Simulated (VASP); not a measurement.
Calculation: PBEsol GGA, VASP's PBE PAW potentials (set 64) (plane waves; VASP).

VASP input:

File POSCAR:
```
PbS
1
    0.0000000000     2.8269169994     2.8269169994
    2.8269169994     0.0000000000     2.8269169994
    2.8269169994     2.8269169994     0.0000000000
Pb S
1 1
Direct
  0.0000000000   0.0000000000   0.0000000000
  0.5000000000   0.5000000000   0.5000000000
```

### INCAR
```
# general
SYSTEM =PbS
PREC   =Accurate
ENCUT  =400
LREAL  =.False.
LASPH  =.True.

# electronic loop
EDIFF  =1E-7
NELM   =100
ALGO   =Normal
LMAXMIX=4

# smearing
ISMEAR =0
SIGMA  =0.05

# functional
GGA    =PS

# ions
ISIF   =2

# output
LWAVE  =.True.
LCHARG =.False.
LORBIT =11
```

### KPOINTS
```
Automatic mesh
0
Gamma
9 9 9
0 0 0
```

File KPOINTS_OPT:
```
k-points along high-symmetry lines
16
Line-mode
Reciprocal
  0.000000   0.000000   0.000000 ! GAMMA
  0.500000   0.000000   0.500000 ! X

  0.500000   0.000000   0.500000 ! X
  0.625000   0.250000   0.625000 ! U

  0.375000   0.375000   0.750000 ! K
  0.000000   0.000000   0.000000 ! GAMMA

  0.000000   0.000000   0.000000 ! GAMMA
  0.500000   0.500000   0.500000 ! L

  0.500000   0.500000   0.500000 ! L
  0.500000   0.250000   0.750000 ! W

  0.500000   0.250000   0.750000 ! W
  0.500000   0.000000   0.500000 ! X
```

POTCAR, in this order: Pb_d S (PBE.64 set). Program: vasp_std.

The resulting files:

OSZICAR:
```
       N       E                     dE             d eps       ncg     rms          rms(c)
DAV:   1     0.148347323683E+03    0.14835E+03   -0.86769E+03   992   0.129E+03
DAV:   2     0.941792029252E+00   -0.14741E+03   -0.14419E+03  1070   0.336E+02
DAV:   3    -0.937795913712E+01   -0.10320E+02   -0.10245E+02  1324   0.963E+01
DAV:   4    -0.959382566586E+01   -0.21587E+00   -0.21579E+00  1114   0.161E+01
DAV:   5    -0.960221845502E+01   -0.83928E-02   -0.83927E-02  1418   0.291E+00    0.611E+00
DAV:   6    -0.928772272989E+01    0.31450E+00   -0.86919E-01  1510   0.921E+00    0.408E+00
DAV:   7    -0.928146513290E+01    0.62576E-02   -0.12046E-01  1134   0.224E+00    0.186E+00
DAV:   8    -0.928098977631E+01    0.47536E-03   -0.10779E-02  1232   0.139E+00    0.155E-01
DAV:   9    -0.928087475495E+01    0.11502E-03   -0.12115E-03  1456   0.399E-01    0.957E-02
DAV:  10    -0.928091161396E+01   -0.36859E-04   -0.15710E-04  1088   0.124E-01    0.276E-02
DAV:  11    -0.928091053916E+01    0.10748E-05   -0.42838E-05  1464   0.878E-02    0.175E-02
DAV:  12    -0.928091081327E+01   -0.27411E-06   -0.27886E-06  1232   0.164E-02    0.357E-03
DAV:  13    -0.928091086908E+01   -0.55809E-07   -0.99636E-08   744   0.438E-03
   1 F= -.92809109E+01 E0= -.92809109E+01  d E =-.118934E-16
       N       E                     dE             ncg
       N       E                     dE             ncg
       N       E                     dE             ncg
```

### OUTCAR
```
------------------------ aborting loop because EDIFF is reached ----------------------------------------
  FORCE on cell =-STRESS in cart. coord.  units (eV):
  Direction    XX          YY          ZZ          XY          YZ          ZX
  --------------------------------------------------------------------------------------
  Total        2.8443670      2.8443670      2.8443670      0.0000000     -0.0000000      0.0000000
  in kB      100.8618760    100.8618760    100.8618760      0.0000000     -0.0000000      0.0000000
  external PRESSURE =     100.8618760 kB  Pullay stress =       0.0000000 kB
  volume of cell :       45.18
      direct lattice vectors                 reciprocal lattice vectors
     0.000000000  2.826916999  2.826916999    -0.176871129  0.176871129  0.176871129
     2.826916999  0.000000000  2.826916999     0.176871129 -0.176871129  0.176871129
     2.826916999  2.826916999  0.000000000     0.176871129  0.176871129 -0.176871129
  FREE ENERGIE OF THE ION-ELECTRON SYSTEM (eV)
  ---------------------------------------------------
  free  energy   TOTEN  =        -9.2809108691 eV

  energy  without entropy=       -9.2809108691  energy(sigma->0) =       -9.28091087

 total charge

# of ion       s       p       d       tot
------------------------------------------
    1        1.470   0.609   9.860  11.939
    2        1.354   2.344   0.000   3.698
--------------------------------------------------
tot          2.823   2.954   9.860  15.637
```
(Selected blocks of OUTCAR.)

**OUTCAR**
```
 val. band max:        7.4134133971   @ k =   0.4444   0.0000   0.0000

 cond. band min:       8.1501712424   @ k =   0.4444   0.0000   0.0000


 Fermi energy:         7.6913082518

 k-point     1 :       0.0000    0.0000    0.0000
  band No.  band energies     occupation
      1      -9.3389      2.00000
      2      -9.3389      2.00000
      3      -9.3389      2.00000
      4      -9.3314      2.00000
      5      -9.3314      2.00000
      6      -7.3106      2.00000
      7       1.9609      2.00000
      8       4.7863      2.00000
      9       4.7863      2.00000
     10       4.7863      2.00000
     11      13.3118      0.00000
     12      13.3118      0.00000
     13      13.3118      0.00000
     14      13.9715      0.00000

 k-point     2 :       0.1111    0.0000    0.0000
  band No.  band energies     occupation
      1      -9.3403      2.00000
      2      -9.3403      2.00000
      3      -9.3385      2.00000
      4      -9.3274      2.00000
      5      -9.3274      2.00000
      6      -7.1780      2.00000
      7       1.3250      2.00000
      8       4.8321      2.00000
      9       4.8321      2.00000
     10       5.3025      2.00000
     11      11.9091      0.00000
     12      12.3887      0.00000
     13      12.3887      0.00000
     14      14.0802      0.00000

 k-point     3 :       0.2222    0.0000    0.0000
  band No.  band energies     occupation
      1      -9.3574      2.00000
      2      -9.3574      2.00000
      3      -9.3388      2.00000
      4      -9.3042      2.00000
      5      -9.3042      2.00000
      6      -6.7965      2.00000
      7       0.0972      2.00000
      8       4.9637      2.00000
      9       4.9637      2.00000
     10       6.1682      2.00000
     11      10.2599      0.00000
     12      11.0518      0.00000
     13      11.0518      0.00000
     14      14.1568      0.00000

 k-point     4 :       0.3333    0.0000    0.0000
  band No.  band energies     occupation
...
```

Unless said otherwise, spin-orbit coupling is left out, though it shifts the bands of the heavy elements here.

The compound is PbS in the rock salt structure. This cell is one point of a volume scan, at 0.88 of the reference volume. The band edges printed in OUTCAR are those of the 9×9×9 mesh, which misses the L point, so they make the gap far too wide. With the k-points along the path included, the gap is only 0.18 eV, close to L.
